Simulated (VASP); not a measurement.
These are r2SCAN meta-GGA, VASP's PBE PAW potentials (set 64) (plane waves; VASP) values and carry that method's errors.

VASP ran on this input.

POSCAR:
```
NaCl
1
    0.0000000000     2.8200000000     2.8200000000
    2.8200000000     0.0000000000     2.8200000000
    2.8200000000     2.8200000000     0.0000000000
Na Cl
1 1
Direct
  0.0000000000   0.0000000000   0.0000000000
  0.5000000000   0.5000000000   0.5000000000
```

File KPOINTS:
```
K-points
0
gamma
  7 7 7
0 0 0
```

**INCAR**
```
# general
SYSTEM  = NaCl
PREC    = Accurate
ENCUT   = 520
LREAL   = F
LASPH   = T

# electronic loop
EDIFF   = 1E-6
NELM    = 100
ALGO    = Normal
LMIXTAU = T

# smearing
ISMEAR  = 0
SIGMA   = 0.05

# functional
METAGGA = R2SCAN

# ions
IBRION  = 2
NSW     = 60
ISIF    = 3
EDIFFG  = -0.01

# output
LWAVE   = F
LCHARG  = F
```

POTCAR, in this order: Na_pv Cl (PBE.64 set). Program: vasp_std.

The resulting files:

File OUTCAR:
```
 ion  position               nearest neighbor table
   1  0.000  0.000  0.000-
   2  0.500  0.500  0.500-
  LATTYP: Found a face centered cubic cell.
 ALAT       =     5.6400000000
 Subroutine PRICEL returns:
 Original cell was already a primitive cell.
 Subroutine GETGRP returns: Found 48 space group operations
The static configuration has the point symmetry O_h .
The dynamic configuration has the point symmetry O_h .
 Subroutine INISYM returns: Found 48 space group operations
 Subroutine IBZKPT returns following result:
 Found     20 irreducible k-points:

 Following reciprocal coordinates:
            Coordinates               Weight
  0.000000  0.000000  0.000000      1.000000
  0.142857  0.000000  0.000000      8.000000
  0.285714  0.000000  0.000000      8.000000
  0.428571  0.000000  0.000000      8.000000
  0.142857  0.142857  0.000000      6.000000
  0.285714  0.142857  0.000000     24.000000
  0.428571  0.142857  0.000000     24.000000
 -0.428571  0.142857  0.000000     24.000000
 -0.285714  0.142857  0.000000     24.000000
 -0.142857  0.142857  0.000000     12.000000
  0.285714  0.285714  0.000000      6.000000
  0.428571  0.285714  0.000000     24.000000
 -0.428571  0.285714  0.000000     24.000000
 -0.285714  0.285714  0.000000     12.000000
  0.428571  0.428571  0.000000      6.000000
 -0.428571  0.428571  0.000000     12.000000
  0.428571  0.285714  0.142857     24.000000
 -0.428571  0.285714  0.142857     48.000000
 -0.428571  0.428571  0.142857     24.000000
 -0.285714  0.428571  0.142857     24.000000
   k-points           NKPTS =     20   k-points in BZ     NKDIM =     20   number of bands    NBANDS=     11
   number of dos      NEDOS =    301   number of ions     NIONS =      2
   total plane-waves  NPLWV =  27000
   dimension x,y,z NGX =    30 NGY =   30 NGZ =   30
   dimension x,y,z NGXF=    60 NGYF=   60 NGZF=   60
   ions per type =               1   1
   PREC   = accura    normal or accurate (medium, high low for compatibility)
   ISTART =      0    job   : 0-new  1-cont  2-samecut
   ICHARG =      2    charge: 1-file 2-atom 10-const
   ISPIN  =      1    spin polarized calculation?
   LNONCOLLINEAR =      F non collinear calculations
   LSORBIT =      F    spin-orbit coupling
   INIWAV =      1    electr: 0-lowe 1-rand  2-diag
   ENCUT  =  520.0 eV  38.22 Ry    6.18 a.u.   7.42  7.42  7.42*2*pi/ulx,y,z
   NELM   =    100;   NELMIN=  2; NELMDL= -5     # of ELM steps
   EDIFF  = 0.1E-05   stopping-criterion for ELM
   LREAL  =      F    real-space projection
   NLSPLINE    = F    spline interpolate recip. space projectors
   LMAXMIX     =    2 max onsite mixed and CHGCAR
   VOSKOWN=      0    Vosko Wilk Nusair interpolation
   EDIFFG = -.1E-01   stopping-criterion for IOM
   NSW    =     60    number of steps for IOM
   NBLOCK =      1;   KBLOCK =     60    inner block; outer block
   IBRION =      2    ionic relax: 0-MD 1-quasi-New 2-CG
   NFREE  =      1    steps in history (QN), initial steepest desc. (CG)
   ISIF   =      3    stress and relaxation
   ISYM   =      2    0-nonsym 1-usesym 2-fastsym
   TEIN   =    0.0    initial temperature
   TEBEG  =    0.0;   TEEND  =   0.0 temperature during run
   SMASS  =  -3.00    Nose mass-parameter (am)
   PSTRESS=    0.0 pullay stress
   NELECT =      14.0000    total number of electrons
   EFERMI =   0.00;   METHOD = LEGACY
   ISMEAR =     0;   SIGMA  =   0.05  broadening in eV -4-tet -1-fermi 0-gaus
   IALGO  =     38    algorithm
   LDIAG  =      T    sub-space diagonalisation (order eigenvalues)
   IMIX   =      4    mixing-type and parameters
     AMIX     =   0.40;   BMIX     =  1.00
     AMIX_MAG =   1.60;   BMIX_MAG =  1.00
...
```

### OSZICAR
```
       N       E                     dE             d eps       ncg     rms          rms(c)
DAV:   1     0.910434768940E+02    0.91043E+02   -0.74742E+03   440   0.131E+03
DAV:   2    -0.654387983184E+01   -0.97587E+02   -0.91608E+02   482   0.294E+02
DAV:   3    -0.157480214996E+02   -0.92041E+01   -0.91394E+01   539   0.883E+01
DAV:   4    -0.159635525683E+02   -0.21553E+00   -0.21534E+00   494   0.147E+01
DAV:   5    -0.159685844148E+02   -0.50318E-02   -0.50315E-02   608   0.222E+00    0.226E+00
DAV:   6    -0.137526850132E+02    0.22159E+01   -0.92710E-01   470   0.116E+01    0.275E+00
DAV:   7    -0.135533144108E+02    0.19937E+00   -0.24602E-01   449   0.724E+00    0.692E-01
DAV:   8    -0.139742841823E+02   -0.42097E+00   -0.30554E-01   446   0.585E+00    0.891E-01
DAV:   9    -0.137708705262E+02    0.20341E+00   -0.57814E-02   440   0.335E+00    0.653E-01
DAV:  10    -0.137927728384E+02   -0.21902E-01   -0.30159E-02   446   0.229E+00    0.222E-01
DAV:  11    -0.137608747524E+02    0.31898E-01   -0.14922E-02   440   0.165E+00    0.174E-01
DAV:  12    -0.137625836985E+02   -0.17089E-02   -0.69047E-04   476   0.434E-01    0.131E-01
DAV:  13    -0.137879631757E+02   -0.25379E-01   -0.66560E-03   440   0.959E-01    0.286E-02
DAV:  14    -0.137879654056E+02   -0.22299E-05   -0.63887E-05   527   0.959E-02    0.831E-03
DAV:  15    -0.137879822901E+02   -0.16885E-04   -0.14501E-05   461   0.504E-02    0.119E-02
DAV:  16    -0.137880075918E+02   -0.25302E-04   -0.10841E-05   452   0.535E-02    0.106E-02
DAV:  17    -0.137880022581E+02    0.53337E-05   -0.83192E-07   509   0.129E-02    0.209E-03
DAV:  18    -0.137880039456E+02   -0.16875E-05   -0.31939E-07   393   0.740E-03    0.108E-03
DAV:  19    -0.137880011368E+02    0.28088E-05   -0.61749E-08   238   0.429E-03    0.454E-04
DAV:  20    -0.137880012590E+02   -0.12216E-06   -0.23006E-08   229   0.227E-03
   1 F= -.13788001E+02 E0= -.13788001E+02  d E =-.137880E+02
       N       E                     dE             d eps       ncg     rms          rms(c)
DAV:   1    -0.138048975644E+02   -0.16896E-01   -0.37315E-01   497   0.973E+00    0.832E-01
DAV:   2    -0.137924193034E+02    0.12478E-01   -0.17216E-02   455   0.156E+00    0.351E-01
DAV:   3    -0.137901789501E+02    0.22404E-02   -0.56314E-03   494   0.910E-01    0.158E-01
DAV:   4    -0.137895896682E+02    0.58928E-03   -0.81107E-04   440   0.447E-01    0.349E-02
DAV:   5    -0.137901066533E+02   -0.51699E-03   -0.51906E-04   440   0.369E-01    0.160E-02
DAV:   6    -0.137900371368E+02    0.69516E-04   -0.12231E-04   440   0.146E-01    0.635E-03
DAV:   7    -0.137900606022E+02   -0.23465E-04   -0.26876E-05   440   0.638E-02    0.423E-03
DAV:   8    -0.137900679205E+02   -0.73183E-05   -0.16076E-06   440   0.190E-02    0.196E-03
DAV:   9    -0.137900686175E+02   -0.69697E-06   -0.12467E-06   452   0.124E-02
   2 F= -.13790069E+02 E0= -.13790069E+02  d E =-.206736E-02
       N       E                     dE             d eps       ncg     rms          rms(c)
DAV:   1    -0.137927934306E+02   -0.27255E-02   -0.60447E-02   497   0.395E+00    0.333E-01
DAV:   2    -0.137908005572E+02    0.19929E-02   -0.27800E-03   455   0.631E-01    0.141E-01
DAV:   3    -0.137904605814E+02    0.33998E-03   -0.90717E-04   491   0.366E-01    0.625E-02
DAV:   4    -0.137903784877E+02    0.82094E-04   -0.12896E-04   440   0.178E-01    0.138E-02
DAV:   5    -0.137904607760E+02   -0.82288E-04   -0.85552E-05   440   0.149E-01    0.672E-03
DAV:   6    -0.137904436036E+02    0.17172E-04   -0.20371E-05   440   0.601E-02    0.249E-03
DAV:   7    -0.137904499814E+02   -0.63777E-05   -0.42024E-06   440   0.253E-02    0.170E-03
DAV:   8    -0.137904515631E+02   -0.15817E-05   -0.25781E-07   440   0.753E-03    0.699E-04
DAV:   9    -0.137904515554E+02    0.76163E-08   -0.17973E-07   243   0.492E-03
   3 F= -.13790452E+02 E0= -.13790452E+02  d E =-.245030E-02
       N       E                     dE             d eps       ncg     rms          rms(c)
DAV:   1    -0.137999836786E+02   -0.95321E-02   -0.24239E-01   497   0.789E+00    0.670E-01
DAV:   2    -0.137919372390E+02    0.80464E-02   -0.11067E-02   455   0.127E+00    0.283E-01
DAV:   3    -0.137905054020E+02    0.14318E-02   -0.36661E-03   494   0.739E-01    0.127E-01
DAV:   4    -0.137901558768E+02    0.34953E-03   -0.51290E-04   440   0.355E-01    0.277E-02
DAV:   5    -0.137904716376E+02   -0.31576E-03   -0.33958E-04   440   0.299E-01    0.131E-02
DAV:   6    -0.137904213053E+02    0.50332E-04   -0.80796E-05   440   0.120E-01    0.503E-03
DAV:   7    -0.137904377746E+02   -0.16469E-04   -0.16414E-05   440   0.502E-02    0.349E-03
DAV:   8    -0.137904429092E+02   -0.51346E-05   -0.10197E-06   440   0.153E-02    0.146E-03
DAV:   9    -0.137904432070E+02   -0.29779E-06   -0.72477E-07   458   0.958E-03
   4 F= -.13790443E+02 E0= -.13790443E+02  d E =-.244195E-02
       N       E                     dE             d eps       ncg     rms          rms(c)
DAV:   1    -0.137945136590E+02   -0.40707E-02   -0.98346E-02   494   0.509E+00    0.419E-01
DAV:   2    -0.137912621501E+02    0.32515E-02   -0.44929E-03   455   0.805E-01    0.179E-01
DAV:   3    -0.137906035545E+02    0.65860E-03   -0.14749E-03   488   0.470E-01    0.779E-02
DAV:   4    -0.137905910106E+02    0.12544E-04   -0.21266E-04   440   0.228E-01    0.175E-02
DAV:   5    -0.137905478697E+02    0.43141E-04   -0.14498E-04   440   0.192E-01    0.896E-03
DAV:   6    -0.137905679021E+02   -0.20032E-04   -0.34431E-05   440   0.794E-02    0.306E-03
DAV:   7    -0.137905646927E+02    0.32094E-05   -0.66747E-06   440   0.323E-02    0.214E-03
DAV:   8    -0.137905656793E+02   -0.98657E-06   -0.47044E-07   440   0.100E-02
   5 F= -.13790566E+02 E0= -.13790566E+02  d E =-.256442E-02
```

### OUTCAR
```
------------------------ aborting loop because EDIFF is reached ----------------------------------------
  FORCE on cell =-STRESS in cart. coord.  units (eV):
  Direction    XX          YY          ZZ          XY          YZ          ZX
  --------------------------------------------------------------------------------------
  Total       -0.0009607     -0.0009607     -0.0009607      0.0000000      0.0000000      0.0000000
  in kB       -0.0351389     -0.0351389     -0.0351389      0.0000000      0.0000000      0.0000000
  external PRESSURE =      -0.0351389 kB  Pullay stress =       0.0000000 kB
  volume of cell :       43.81
      direct lattice vectors                 reciprocal lattice vectors
    -0.000000000  2.797899246  2.797899246    -0.178705506  0.178705506  0.178705506
     2.797899246 -0.000000000  2.797899246     0.178705506 -0.178705506  0.178705506
     2.797899246  2.797899246 -0.000000000     0.178705506  0.178705506 -0.178705506
  FREE ENERGIE OF THE ION-ELECTRON SYSTEM (eV)
  ---------------------------------------------------
  free  energy   TOTEN  =       -13.7905656793 eV

  energy  without entropy=      -13.7905656793  energy(sigma->0) =      -13.79056568

 reached required accuracy - stopping structural energy minimisation
```
(Selected blocks of OUTCAR.)

**CONTCAR**
```
NaCl
   1.00000000000000
    -0.0000000000000000    2.7978992460986891    2.7978992460986891
     2.7978992460986891   -0.0000000000000000    2.7978992460986891
     2.7978992460986891    2.7978992460986891   -0.0000000000000000
  Na              Cl
     1     1
Direct
     0.0000000000000000    0.0000000000000000    0.0000000000000000
     0.5000000000000000    0.5000000000000000    0.5000000000000000
```

OUTCAR:
```
 val. band max:       -1.0267543435   @ k =   0.0000   0.0000   0.0000

 cond. band min:       4.9935728404   @ k =   0.0000   0.0000   0.0000


 Fermi energy:        -0.7202570540

 k-point     1 :       0.0000    0.0000    0.0000
  band No.  band energies     occupation
      1     -22.5031      2.00000
      2     -22.5027      2.00000
      3     -22.5027      2.00000
      4     -14.3039      2.00000
      5      -1.0268      2.00000
      6      -1.0268      2.00000
      7      -1.0268      2.00000
      8       4.9936      0.00000
      9      10.7557      0.00000
     10      10.7557      0.00000
     11      10.7557      0.00000

 k-point     2 :       0.1429    0.0000    0.0000
  band No.  band energies     occupation
      1     -22.5088      2.00000
      2     -22.5034      2.00000
      3     -22.5031      2.00000
      4     -14.2382      2.00000
      5      -1.4956      2.00000
      6      -1.0846      2.00000
      7      -1.0846      2.00000
      8       5.6241      0.00000
      9      10.1131      0.00000
     10      11.0214      0.00000
     11      11.0215      0.00000

 k-point     3 :       0.2857    0.0000    0.0000
  band No.  band energies     occupation
      1     -22.5223      2.00000
      2     -22.5043      2.00000
      3     -22.5040      2.00000
      4     -14.0854      2.00000
      5      -2.3578      2.00000
      6      -1.2096      2.00000
      7      -1.2096      2.00000
      8       6.6569      0.00000
      9       9.7864      0.00000
     10      11.1007      0.00000
     11      11.1010      0.00000

 k-point     4 :       0.4286    0.0000    0.0000
  band No.  band energies     occupation
      1     -22.5330      2.00000
      2     -22.5050      2.00000
      3     -22.5047      2.00000
      4     -13.9570      2.00000
      5      -2.9414      2.00000
      6      -1.3053      2.00000
      7      -1.3052      2.00000
      8       6.9557      0.00000
      9      10.5762      0.00000
...
```

Energy and stress use the plane-wave basis of the starting cell.

The compound is NaCl in the rock salt structure. This run relaxes it. Symmetry was kept, so distortions that lower it aren't found.
